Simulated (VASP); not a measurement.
Output of a VASP run:

OSZICAR:
```
       N       E                     dE             d eps       ncg     rms          rms(c)
DAV:   1     0.264765353776E+03    0.26477E+03   -0.17239E+04   520   0.136E+03
DAV:   2    -0.630219904114E+02   -0.32779E+03   -0.32169E+03   644   0.315E+02
DAV:   3    -0.103752637547E+03   -0.40731E+02   -0.40560E+02   572   0.125E+02
DAV:   4    -0.105226760084E+03   -0.14741E+01   -0.14679E+01   678   0.294E+01
DAV:   5    -0.105257870819E+03   -0.31111E-01   -0.31083E-01   656   0.376E+00    0.492E+00
DAV:   6    -0.100129608934E+03    0.51283E+01   -0.22090E+00   684   0.140E+01    0.343E+00
DAV:   7    -0.944733777289E+02    0.56562E+01   -0.16976E+00   582   0.702E+00    0.122E+00
DAV:   8    -0.956536469932E+02   -0.11803E+01   -0.55494E-01   632   0.410E+00    0.516E-01
DAV:   9    -0.958654194596E+02   -0.21177E+00   -0.69936E-01   528   0.596E+00    0.843E-01
DAV:  10    -0.963030563386E+02   -0.43764E+00   -0.18003E-01   544   0.340E+00    0.430E-01
DAV:  11    -0.962675980335E+02    0.35458E-01   -0.26226E-02   624   0.146E+00    0.151E-01
DAV:  12    -0.963207838420E+02   -0.53186E-01   -0.97031E-02   530   0.273E+00    0.334E-01
DAV:  13    -0.963354569109E+02   -0.14673E-01   -0.12009E-02   536   0.954E-01    0.123E-01
DAV:  14    -0.963389332085E+02   -0.34763E-02   -0.27474E-03   556   0.429E-01    0.927E-02
DAV:  15    -0.963369346640E+02    0.19985E-02   -0.18084E-03   556   0.366E-01    0.344E-02
DAV:  16    -0.963390386075E+02   -0.21039E-02   -0.10998E-03   540   0.294E-01    0.428E-02
DAV:  17    -0.963390979239E+02   -0.59316E-04   -0.81842E-05   628   0.816E-02    0.352E-02
DAV:  18    -0.963390754505E+02    0.22473E-04   -0.11597E-05   614   0.320E-02    0.202E-02
DAV:  19    -0.963391288974E+02   -0.53447E-04   -0.13738E-05   560   0.334E-02    0.138E-02
DAV:  20    -0.963391316715E+02   -0.27742E-05   -0.13613E-06   618   0.989E-03    0.109E-02
DAV:  21    -0.963391384214E+02   -0.67499E-05   -0.34115E-06   558   0.166E-02    0.390E-03
DAV:  22    -0.963391385566E+02   -0.13523E-06   -0.24672E-07   574   0.427E-03    0.227E-03
DAV:  23    -0.963391385363E+02    0.20331E-07   -0.51793E-08   386   0.213E-03
   1 F= -.96339139E+02 E0= -.96339139E+02  d E =0.000000E+00
       N       E                     dE             ncg
       N       E                     dE             ncg
       N       E                     dE             ncg
       N       E                     dE             ncg
       N       E                     dE             ncg
       N       E                     dE             ncg
```

**OUTCAR**
```
------------------------ aborting loop because EDIFF is reached ----------------------------------------
  FORCE on cell =-STRESS in cart. coord.  units (eV):
  Direction    XX          YY          ZZ          XY          YZ          ZX
  --------------------------------------------------------------------------------------
  Total       -0.3040636     -0.3040636     -0.3040636      0.0000000      0.0000000     -0.0000000
  in kB       -2.4492040     -2.4492040     -2.4492040      0.0000000      0.0000000     -0.0000000
  external PRESSURE =      -2.4492040 kB  Pullay stress =       0.0000000 kB
  volume of cell :      198.91
      direct lattice vectors                 reciprocal lattice vectors
     5.837362548  0.000000000  0.000000000     0.171310244  0.000000000  0.000000000
     0.000000000  5.837362548  0.000000000     0.000000000  0.171310244  0.000000000
     0.000000000  0.000000000  5.837362548     0.000000000  0.000000000  0.171310244
 POSITION                                       TOTAL-FORCE (eV/Angst)
 -----------------------------------------------------------------------------------
      0.00000      0.00000      0.00000         0.000000      0.000000      0.000000
      2.91868      2.91868      2.91868         0.000000      0.000000      0.000000
      0.00000      2.91868      2.91868         0.000000      0.000000      0.000000
      2.91868      2.91868      0.00000         0.000000      0.000000      0.000000
      2.91868      0.00000      2.91868         0.000000      0.000000      0.000000
 -----------------------------------------------------------------------------------
    total drift:                               -0.000000      0.000000     -0.000000
  FREE ENERGIE OF THE ION-ELECTRON SYSTEM (eV)
  ---------------------------------------------------
  free  energy   TOTEN  =       -96.3391385363 eV

  energy  without entropy=      -96.3391385363  energy(sigma->0) =      -96.33913854

 total charge

# of ion       s       p       d       tot
------------------------------------------
    1        1.855   4.719   0.010   6.585
    2        1.410   0.581   9.995  11.985
    3        1.608   3.278   0.010   4.896
    4        1.608   3.278   0.010   4.896
    5        1.608   3.278   0.010   4.896
--------------------------------------------------
tot          8.090  15.132  10.036  33.259
```
(Selected blocks of OUTCAR.)

**POSCAR**
```
CsSnBr3
1
    5.8373625476     0.0000000000     0.0000000000
    0.0000000000     5.8373625476     0.0000000000
    0.0000000000     0.0000000000     5.8373625476
Cs Sn Br
1 1 3
Direct
  0.0000000000   0.0000000000   0.0000000000
  0.5000000000   0.5000000000   0.5000000000
  0.0000000000   0.5000000000   0.5000000000
  0.5000000000   0.5000000000   0.0000000000
  0.5000000000   0.0000000000   0.5000000000
```

Write an INCAR and KPOINTS that could have produced this output.

Several could match; the one computed here: the input of the run itself, r2SCAN meta-GGA, plane waves, VASP's PBE PAW potentials (set 64).

KPOINTS_OPT:
```
k-points along high-symmetry lines
10
Line-mode
Reciprocal
  0.000000   0.000000   0.000000 ! GAMMA
  0.000000   0.500000   0.000000 ! X

  0.000000   0.500000   0.000000 ! X
  0.500000   0.500000   0.000000 ! M

  0.500000   0.500000   0.000000 ! M
  0.000000   0.000000   0.000000 ! GAMMA

  0.000000   0.000000   0.000000 ! GAMMA
  0.500000   0.500000   0.500000 ! R

  0.500000   0.500000   0.500000 ! R
  0.000000   0.500000   0.000000 ! X

  0.500000   0.500000   0.500000 ! R
  0.500000   0.500000   0.000000 ! M
```

**KPOINTS**
```
kpoints
0
G
  5 5 5
```

INCAR:
```
ALGO = Normal
EDIFF = 1E-7
ENCUT = 400
ISIF = 2
ISMEAR = -5
LASPH = .TRUE.
LCHARG = .FALSE.
LMAXMIX = 4
LMIXTAU = .TRUE.
LORBIT = 11
LREAL = .FALSE.
LWAVE = .FALSE.
METAGGA = R2SCAN
NEDOS = 601
NELM = 100
PREC = Accurate
SYSTEM = CsSnBr3
```

POTCAR, in this order: Cs_sv Sn_d Br (PBE.64 set). Program: vasp_std.

The structure was generated: CsSnBr3 was put into the cubic-perovskite type (Pm-3m), which need not be its known phase. It was relaxed first, which changed the volume by +16 %.
